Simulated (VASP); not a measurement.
Calculation: PBE GGA with D4 dispersion, VASP's PBE PAW potentials (set 64) (plane waves; VASP).

Input for VASP

File POSCAR:
```
In
1
   -1.6161197148     1.6161197148     2.4885446363
    1.6161197148    -1.6161197148     2.4885446363
    1.6161197148     1.6161197148    -2.4885446363
In
1
Direct
  0.0000000000   0.0000000000   0.0000000000
```

### INCAR
```
SYSTEM = In
PREC = Accurate; ENCUT = 520; LREAL = .FALSE.
LASPH = .TRUE.; ICHARG = 11
EDIFF = 1E-7; NELM = 100; ALGO = Normal
LMAXMIX = 4
ISMEAR = 0; SIGMA = 0.05
GGA = PE; IVDW = 13
LWAVE = .FALSE.; LCHARG = .FALSE.; LORBIT = 11
```

KPOINTS:
```
k-points along high-symmetry lines
10
Line-mode
Reciprocal
  0.000000   0.000000   0.000000 ! GAMMA
 -0.000000   0.000000   0.500000 ! X

 -0.000000   0.000000   0.500000 ! X
  0.250000   0.250000   0.250000 ! P

  0.250000   0.250000   0.250000 ! P
  0.000000   0.500000  -0.000000 ! N

  0.000000   0.500000  -0.000000 ! N
  0.000000   0.000000   0.000000 ! GAMMA

  0.000000   0.000000   0.000000 ! GAMMA
  0.500000   0.500000  -0.500000 ! M

  0.500000   0.500000  -0.500000 ! M
  0.357770   0.642230  -0.357770 ! S

 -0.357770   0.357770   0.357770 ! S_0
  0.000000   0.000000   0.000000 ! GAMMA

 -0.000000   0.000000   0.500000 ! X
 -0.215539   0.215539   0.500000 ! R

  0.500000   0.500000  -0.215539 ! G
  0.500000   0.500000  -0.500000 ! M
```

POTCAR, in this order: In_d (PBE.64 set). Program: vasp_std. Read from the step before: CHGCAR.

The resulting files:

### OSZICAR
```
       N       E                     dE             d eps       ncg     rms          rms(c)
DAV:   1     0.718618218276E+02    0.71862E+02   -0.66509E+03  1812   0.165E+03
DAV:   2     0.848097024020E+00   -0.71014E+02   -0.70067E+02  1818   0.281E+02
DAV:   3    -0.182895937490E+01   -0.26771E+01   -0.26686E+01  2118   0.653E+01
DAV:   4    -0.188723001048E+01   -0.58271E-01   -0.58249E-01  2380   0.958E+00
DAV:   5    -0.188949287705E+01   -0.22629E-02   -0.22628E-02  2270   0.147E+00
DAV:   6    -0.188961981435E+01   -0.12694E-03   -0.12694E-03  2560   0.272E-01
DAV:   7    -0.188962058000E+01   -0.76565E-06   -0.76545E-06  2270   0.251E-02
DAV:   8    -0.188962059229E+01   -0.12289E-07   -0.12327E-07  1880   0.334E-03
   1 F= -.22493592E+01 E0= -.22489893E+01  d E =-.739747E-03
```

### OUTCAR
```
 val. band max:        6.5980055916   @ k =   0.0000   0.3889   0.0000

 cond. band min:       6.6073063640   @ k =   0.5000   0.5000  -0.2788



 k-point     1 :       0.0000    0.0000    0.0000
  band No.  band energies     occupation
      1      -7.1308      2.00000
      2      -7.0070      2.00000
      3      -7.0070      2.00000
      4      -6.9410      2.00000
      5      -6.8159      2.00000
      6      -1.9933      2.00000
      7      18.1935      0.00000
      8      18.1935      0.00000
      9      18.3863      0.00000
     10      19.2056      0.00000

 k-point     2 :       0.0000    0.0000    0.0556
  band No.  band energies     occupation
      1      -7.1168      2.00000
      2      -7.0144      2.00000
      3      -6.9992      2.00000
      4      -6.9370      2.00000
      5      -6.8219      2.00000
      6      -1.8978      2.00000
      7      17.5522      0.00000
      8      17.7547      0.00000
      9      17.8272      0.00000
     10      18.7464      0.00000

 k-point     3 :       0.0000    0.0000    0.1111
  band No.  band energies     occupation
      1      -7.0759      2.00000
      2      -7.0359      2.00000
      3      -6.9768      2.00000
      4      -6.9281      2.00000
      5      -6.8379      2.00000
      6      -1.6097      2.00000
      7      16.3405      0.00000
      8      16.5730      0.00000
      9      17.0004      0.00000
     10      17.9256      0.00000

 k-point     4 :       0.0000    0.0000    0.1667
  band No.  band energies     occupation
      1      -7.0687      2.00000
      2      -7.0120      2.00000
      3      -6.9416      2.00000
      4      -6.9311      2.00000
      5      -6.8493      2.00000
      6      -1.1260      2.00000
      7      15.0900      0.00000
      8      15.3660      0.00000
      9      16.0224      0.00000
     10      17.1327      0.00000

 k-point     5 :       0.0000    0.0000    0.2222
  band No.  band energies     occupation
...
```

The density is held fixed in this step, so its total energy and stress have no physical meaning. Unless said otherwise, spin-orbit coupling is left out, though it shifts the bands of the heavy elements here.

The crystal is In in the bct structure. It was relaxed first. It is a metal: the "val. band max" and "cond. band min" in the log are only the highest filled and lowest empty levels among the sampled k-points, and the small difference between them is no band gap.
